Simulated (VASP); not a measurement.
Method: PBE GGA, VASP's PBE PAW potentials (set 64) (plane waves; VASP).

The input files of a VASP run:

File POSCAR:
```
WSi2
7.9301240
 -0.2037043809   0.2060725658   0.5000000000
  0.2037043809  -0.2060725658   0.5000000000
  0.2037043809   0.2060725658  -0.5000000000
Si W
2 1
Cartesian
 -0.0000000000   0.0000000000   0.6650000000
  0.0000000000  -0.0000000000   0.3350000000
  0.0067576891  -0.0000000000  -0.0000000000
```

**INCAR**
```
! general
SYSTEM =WSi2
PREC   =Accurate
ENCUT  =400   ! plane-wave cut-off (eV)
LREAL  =.FALSE.
LASPH  =.TRUE.   ! aspherical one-centre terms

! electronic loop
EDIFF  =1E-6   ! SCF stop (eV)
NELM   =100
ALGO   =Normal
LMAXMIX=6   ! l cut-off of mixed one-centre charges

! smearing
ISMEAR =1   ! Methfessel-Paxton
SIGMA  =0.1

! functional
GGA    =PE   ! PBE

! ions
ISIF   =2

! output
LWAVE  =.FALSE.
LCHARG =.FALSE.
```

File KPOINTS:
```
Regular mesh
0
gamma
  12 12 12
0 0 0
```

POTCAR, in this order: Si W_sv (PBE.64 set). Program: vasp_std.

The run wrote:

File OSZICAR:
```
       N       E                     dE             d eps       ncg     rms          rms(c)
DAV:   1     0.106807295330E+03    0.10681E+03   -0.96320E+03  8416   0.122E+03
DAV:   2    -0.221935009895E+02   -0.12900E+03   -0.12733E+03  9807   0.317E+02
DAV:   3    -0.256624985834E+02   -0.34690E+01   -0.33843E+01 11263   0.463E+01
DAV:   4    -0.256878222599E+02   -0.25324E-01   -0.25273E-01  9499   0.460E+00
DAV:   5    -0.256881603182E+02   -0.33806E-03   -0.33799E-03 11515   0.515E-01    0.238E+01
DAV:   6    -0.248952304888E+02    0.79293E+00   -0.51290E+00 10108   0.164E+01    0.777E+00
DAV:   7    -0.248118202203E+02    0.83410E-01   -0.37468E-01  9604   0.354E+00    0.443E+00
DAV:   8    -0.247872655829E+02    0.24555E-01   -0.56988E-02 10780   0.210E+00    0.307E-01
DAV:   9    -0.247868567475E+02    0.40884E-03   -0.14172E-03 10115   0.316E-01    0.185E-01
DAV:  10    -0.247867806131E+02    0.76134E-04   -0.36318E-04 10493   0.188E-01    0.347E-02
DAV:  11    -0.247867731606E+02    0.74525E-05   -0.47148E-05 10521   0.577E-02    0.150E-02
DAV:  12    -0.247867730450E+02    0.11565E-06   -0.22512E-06  7363   0.107E-02
   1 F= -.24786773E+02 E0= -.24786807E+02  d E =0.102876E-03
```

**OUTCAR**
```
------------------------ aborting loop because EDIFF is reached ----------------------------------------
  FORCE on cell =-STRESS in cart. coord.  units (eV):
  Direction    XX          YY          ZZ          XY          YZ          ZX
  --------------------------------------------------------------------------------------
  Total       -0.5425167     -1.3883019     -1.2586433      0.0000000      0.0000000      0.0000000
  in kB      -20.7602786    -53.1256211    -48.1640252      0.0000000      0.0000000      0.0000000
  external PRESSURE =     -40.6833083 kB  Pullay stress =       0.0000000 kB
  volume of cell :       41.87
      direct lattice vectors                 reciprocal lattice vectors
    -1.615401000  1.634181000  3.965062000     0.000000000  0.305963660  0.126101433
     1.615401000 -1.634181000  3.965062000     0.309520670  0.000000000  0.126101433
     1.615401000  1.634181000 -3.965062000     0.309520670  0.305963660  0.000000000
 POSITION                                       TOTAL-FORCE (eV/Angst)
 -----------------------------------------------------------------------------------
      0.00000      0.00000      5.27353         0.249409     -0.000000      0.051111
      0.00000      0.00000      2.65659         0.249409     -0.000000     -0.051111
      0.05359      0.00000      0.00000        -0.498819      0.000000     -0.000000
 -----------------------------------------------------------------------------------
    total drift:                                0.000008      0.000000      0.000000
  FREE ENERGIE OF THE ION-ELECTRON SYSTEM (eV)
  ---------------------------------------------------
  free  energy   TOTEN  =       -24.7867730450 eV

  energy  without entropy=      -24.7868759208  energy(sigma->0) =      -24.78680734
```
(Selected blocks of OUTCAR.)

The compound is WSi2 in the MoSi2 type structure. The cell was not relaxed at this level.
